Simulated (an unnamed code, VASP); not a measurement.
# AlGa8N9 (random wurtzite alloy of AlN and GaN): VASP beside the unnamed code

One calculation is typed for both programs; each brings its own data sets. How far apart do they land? The cell is taken from a series of runs on this material, whose earlier steps may have relaxed, scaled, displaced or heated it; both programs get it as it stands.

Calculated with the unnamed code; plane waves, with VASP 6.6.1 beside it; PBE.

### Step 1. The starting structure

The cell holds 72 atoms: 32 Ga, 36 N and 4 Al. Cell: a = 9.541 Å, b = 9.541 Å, c = 10.325 Å, α = 90.0°, β = 90.0°, γ = 120.0°. It derives from AlN (wurtzite), repeated 3×3×2. Wurtzite AlN, 3 x 3 x 2 conventional cells, 32 of 36 Al sites given to Ga at random (x = 0.889), lattice by Vegard's rule (a = 3.18 A, c = 5.162 A); (so at first; earlier steps may have moved the atoms), displaced by a Gaussian of 0.02 A.

Structure file:

```cif
data_structure
_symmetry_space_group_name_H-M 'P 1'
_symmetry_Int_Tables_number 1
_cell_length_a 9.5412
_cell_length_b 9.5412
_cell_length_c 10.3248
_cell_angle_alpha 90.000
_cell_angle_beta 90.000
_cell_angle_gamma 120.000
_cell_volume 813.99
loop_
_atom_site_label
_atom_site_type_symbol
_atom_site_fract_x
_atom_site_fract_y
_atom_site_fract_z
_atom_site_occupancy
Ga1 Ga 0.00174 0.00209 0.00104 1
Ga2 Ga 0.11106 0.22216 0.24815 1
Ga3 Ga 0.00143 0.00159 0.49914 1
Ga4 Ga 0.99935 0.33635 0.00044 1
Ga5 Ga 0.10875 0.55464 0.24852 1
Ga6 Ga 0.00174 0.33772 0.49651 1
Ga7 Ga 0.99630 0.66499 0.99739 1
Ga8 Ga 0.10932 0.88932 0.25374 1
Ga9 Ga 0.99405 0.66394 0.50254 1
Ga10 Ga 0.11448 0.89010 0.74909 1
Ga11 Ga 0.44666 0.22701 0.24820 1
Ga12 Ga 0.33365 0.99808 0.50202 1
Ga13 Ga 0.44529 0.22201 0.74905 1
Ga14 Ga 0.33670 0.33259 0.99941 1
Ga15 Ga 0.44396 0.55235 0.24910 1
Ga16 Ga 0.33644 0.33558 0.50213 1
Ga17 Ga 0.45061 0.55954 0.75185 1
Ga18 Ga 0.32958 0.66641 0.99887 1
Ga19 Ga 0.44168 0.88618 0.25007 1
Ga20 Ga 0.44649 0.89161 0.74883 1
Ga21 Ga 0.67037 0.00340 0.00177 1
Ga22 Ga 0.77935 0.22243 0.24836 1
Ga23 Ga 0.66785 0.00376 0.50259 1
Ga24 Ga 0.78239 0.22058 0.75346 1
Ga25 Ga 0.66574 0.33304 0.99828 1
Ga26 Ga 0.77489 0.55350 0.24915 1
Ga27 Ga 0.66505 0.33264 0.49687 1
Ga28 Ga 0.77557 0.55488 0.74888 1
Ga29 Ga 0.66554 0.66649 0.00156 1
Ga30 Ga 0.77634 0.88648 0.24943 1
Ga31 Ga 0.66676 0.66096 0.50282 1
Ga32 Ga 0.77719 0.88965 0.74876 1
N33 N 0.11097 0.22507 0.06157 1
N34 N 0.99679 0.00156 0.31006 1
N35 N 0.10951 0.22443 0.56159 1
N36 N 0.00296 0.00467 0.81026 1
N37 N 0.10484 0.55231 0.06138 1
N38 N 0.99882 0.33455 0.31192 1
N39 N 0.11028 0.55478 0.56230 1
N40 N 0.99954 0.33495 0.81049 1
N41 N 0.11084 0.88760 0.05951 1
N42 N 0.99682 0.66461 0.31054 1
N43 N 0.11146 0.88868 0.56334 1
N44 N 0.00171 0.67029 0.80837 1
N45 N 0.44711 0.22272 0.06061 1
N46 N 0.33069 0.99883 0.31298 1
N47 N 0.44485 0.21938 0.55933 1
N48 N 0.33178 0.00002 0.81321 1
N49 N 0.44570 0.55824 0.06254 1
N50 N 0.33441 0.33680 0.31409 1
N51 N 0.44975 0.56212 0.56085 1
N52 N 0.33562 0.33569 0.80820 1
N53 N 0.44430 0.88882 0.06603 1
N54 N 0.33178 0.66652 0.31068 1
N55 N 0.44092 0.88824 0.56270 1
N56 N 0.33693 0.66967 0.81043 1
N57 N 0.78066 0.22514 0.05807 1
N58 N 0.66830 0.99816 0.31302 1
N59 N 0.77530 0.22580 0.56374 1
N60 N 0.66850 0.00348 0.81138 1
N61 N 0.77683 0.55571 0.06348 1
N62 N 0.66769 0.33261 0.30993 1
N63 N 0.77949 0.55817 0.56201 1
N64 N 0.66478 0.33157 0.81263 1
N65 N 0.78168 0.89608 0.06096 1
N66 N 0.66813 0.66565 0.31098 1
N67 N 0.78005 0.88809 0.55750 1
N68 N 0.66423 0.66570 0.81124 1
Al69 Al 0.11062 0.22395 0.74728 1
Al70 Al 0.10684 0.55215 0.74993 1
Al71 Al 0.33718 0.00104 0.00054 1
Al72 Al 0.33231 0.66557 0.50026 1
```

### Step 2. VASP: single point, PBE, pair 1

A single point takes one fixed geometry, so differences don't come from the geometry; what else differs is listed under the comparison.

Lines of VASP's logs that name or quote its potential files are left out.

File INCAR:

```
SYSTEM = AlGa8N9
PREC = Accurate
ENCUT = 520
EDIFF = 1E-06
NELM = 120
ISMEAR = -1
SIGMA = 0.025
LREAL = Auto
ALGO = Normal
GGA = PE
NBANDS = 360
LORBIT = 11
LWAVE = .FALSE.
LCHARG = .FALSE.
ISIF = 2
LASPH = .TRUE.
GGA_COMPAT = .FALSE.
EFERMI = MIDGAP
NCORE = 2
```

File POSCAR:

```
AlGa8N9
1.0
    9.5412000000      0.0000000000      0.0000000000
   -4.7706000000      8.2629200000      0.0000000000
    0.0000000000      0.0000000000     10.3248000000
Ga N Al
32 36 4
Direct
    0.0017400000      0.0020900000      0.0010400000
    0.1110600000      0.2221600000      0.2481500000
    0.0014300000      0.0015900000      0.4991400000
    0.9993500000      0.3363500000      0.0004400000
    0.1087500000      0.5546400000      0.2485200000
    0.0017400000      0.3377200000      0.4965100000
    0.9963000000      0.6649900000      0.9973900000
    0.1093200000      0.8893200000      0.2537400000
    0.9940500000      0.6639400000      0.5025400000
    0.1144800000      0.8901000000      0.7490900000
    0.4466600000      0.2270100000      0.2482000000
    0.3336500000      0.9980800000      0.5020200000
    0.4452900000      0.2220100000      0.7490500000
    0.3367000000      0.3325900000      0.9994100000
    0.4439600000      0.5523500000      0.2491000000
    0.3364400000      0.3355800000      0.5021300000
    0.4506100000      0.5595400000      0.7518500000
    0.3295800000      0.6664100000      0.9988700000
    0.4416800000      0.8861800000      0.2500700000
    0.4464900000      0.8916100000      0.7488300000
    0.6703700000      0.0034000000      0.0017700000
    0.7793500000      0.2224300000      0.2483600000
    0.6678500000      0.0037600000      0.5025900000
    0.7823900000      0.2205800000      0.7534600000
    0.6657400000      0.3330400000      0.9982800000
    0.7748900000      0.5535000000      0.2491500000
    0.6650500000      0.3326400000      0.4968700000
    0.7755700000      0.5548800000      0.7488800000
    0.6655400000      0.6664900000      0.0015600000
    0.7763400000      0.8864800000      0.2494300000
    0.6667600000      0.6609600000      0.5028200000
    0.7771900000      0.8896500000      0.7487600000
    0.1109700000      0.2250700000      0.0615700000
    0.9967900000      0.0015600000      0.3100600000
    0.1095100000      0.2244300000      0.5615900000
    0.0029600000      0.0046700000      0.8102600000
    0.1048400000      0.5523100000      0.0613800000
    0.9988200000      0.3345500000      0.3119200000
    0.1102800000      0.5547800000      0.5623000000
    0.9995400000      0.3349500000      0.8104900000
    0.1108400000      0.8876000000      0.0595100000
    0.9968200000      0.6646100000      0.3105400000
    0.1114600000      0.8886800000      0.5633400000
    0.0017100000      0.6702900000      0.8083700000
    0.4471100000      0.2227200000      0.0606100000
    0.3306900000      0.9988300000      0.3129800000
    0.4448500000      0.2193800000      0.5593300000
    0.3317800000      0.0000200000      0.8132100000
    0.4457000000      0.5582400000      0.0625400000
    0.3344100000      0.3368000000      0.3140900000
    0.4497500000      0.5621200000      0.5608500000
    0.3356200000      0.3356900000      0.8082000000
    0.4443000000      0.8888200000      0.0660300000
    0.3317800000      0.6665200000      0.3106800000
    0.4409200000      0.8882400000      0.5627000000
    0.3369300000      0.6696700000      0.8104300000
    0.7806600000      0.2251400000      0.0580700000
    0.6683000000      0.9981600000      0.3130200000
    0.7753000000      0.2258000000      0.5637400000
    0.6685000000      0.0034800000      0.8113800000
    0.7768300000      0.5557100000      0.0634800000
    0.6676900000      0.3326100000      0.3099300000
    0.7794900000      0.5581700000      0.5620100000
    0.6647800000      0.3315700000      0.8126300000
    0.7816800000      0.8960800000      0.0609600000
    0.6681300000      0.6656500000      0.3109800000
    0.7800500000      0.8880900000      0.5575000000
    0.6642300000      0.6657000000      0.8112400000
    0.1106200000      0.2239500000      0.7472800000
    0.1068400000      0.5521500000      0.7499300000
    0.3371800000      0.0010400000      0.0005400000
    0.3323100000      0.6655700000      0.5002600000
```

File KPOINTS:

```
Automatic mesh
0
Gamma
1 1 1
0 0 0
```

PAW data sets: Ga_d, N and Al (PBE family, release 64).

The run is started by

```
$ mpirun -np 8 vasp_gam
```

Numbers of over 12 decimals in the logs are rounded to 6 here.

Log:

```text
[banner, memory and clock lines left out]
running    8 mpi-ranks, on    1 nodes
[...]
LDA part: xc-table for (Slater+PW92), standard interpolation
 POSCAR, INCAR and KPOINTS ok, starting setup
[...]
entering main loop
       N       E                     dE             d eps       ncg     rms          rms(c)
DAV:   1     0.149554759982E+05    0.14955E+05   -0.22203E+05   760   0.352E+03
DAV:   2     0.354766325115E+04   -0.11408E+05   -0.10812E+05   720   0.101E+03
DAV:   3     0.978276407269E+02   -0.34498E+04   -0.32043E+04   880   0.356E+02
DAV:   4    -0.447057011383E+03   -0.54488E+03   -0.52300E+03   816   0.144E+02
[...]
DAV:  18    -0.442025249827E+03   -0.52501E-05   -0.63827E-05   904   0.555E-02    0.913E-03
DAV:  19    -0.442025253172E+03   -0.33454E-05   -0.38177E-05  1016   0.241E-02    0.635E-03
DAV:  20    -0.442025253535E+03   -0.36310E-06   -0.97123E-06   696   0.182E-02
   1 F= -.44202525E+03 E0= -.44202525E+03  d E =-.138866E-17
```

OUTCAR, selected parts (step 2):

```text
 POSITION                                       TOTAL-FORCE (eV/Angst)
 -----------------------------------------------------------------------------------
      0.00663      0.01727      0.01074         0.264372     -0.034572     -0.418534
     -0.00019      1.83569      2.56210        -0.093723      0.218559      0.383375
      0.00606      0.01314      5.15352         0.027489      0.015986      0.062922
      7.93041      2.77923      0.00454         0.518009     -0.403225     -0.374597
     -1.60836      4.58295      2.56592         0.038004      0.324842      0.307980
     -1.59453      2.79055      5.12637        -0.305641     -0.536086      0.601210
      6.33350      5.49476     10.29785         0.030538      0.447504      0.157448
     -3.19955      7.34838      2.61981         0.025826     -0.192021     -0.650122
      6.31704      5.48608      5.18862         1.043734      0.603254     -0.590702
     -3.15403      7.35483      7.73420        -0.655649      0.250796      0.271253
      3.17870      1.87577      2.56262        -0.106195     -0.794072      0.491860
     -1.57802      8.24706      5.18326        -0.412361      0.002600     -0.486678
      3.18948      1.83445      7.73379        -0.106431     -0.082359     -0.045751
      1.62587      2.74816     10.31871        -0.617527      0.303364     -0.290270
[...]
-----------------------------------------------------------------------------------
    total drift:                                0.004511      0.001203     -0.013864

  FREE ENERGIE OF THE ION-ELECTRON SYSTEM (eV)
  ---------------------------------------------------
  free  energy   TOTEN  =      -442.0252535354 eV

  energy  without entropy=     -442.0252535354  energy(sigma->0) =     -442.02525354

[... 1 further part left out ...]
```

The run ends at a pressure of 5.83 GPa, with forces up to 1.5 eV/Å.

(Continued in part 2 of 3.)

[Lines on the potential files, build, host, timing and source positions are cut from VASP's logs without a mark.]

[Logs are printed without paths, hosts, clocks, repeated set-up lines and the standing remarks that a program may print on its own settings, such as how far it seeks lower states.]

[Hosts, paths, dates, database ids (printed as entryN), source tags and the programs' standing remarks are cut or masked in the printed files.]

[VASP runs that did not converge can be left out without a line of their own.]
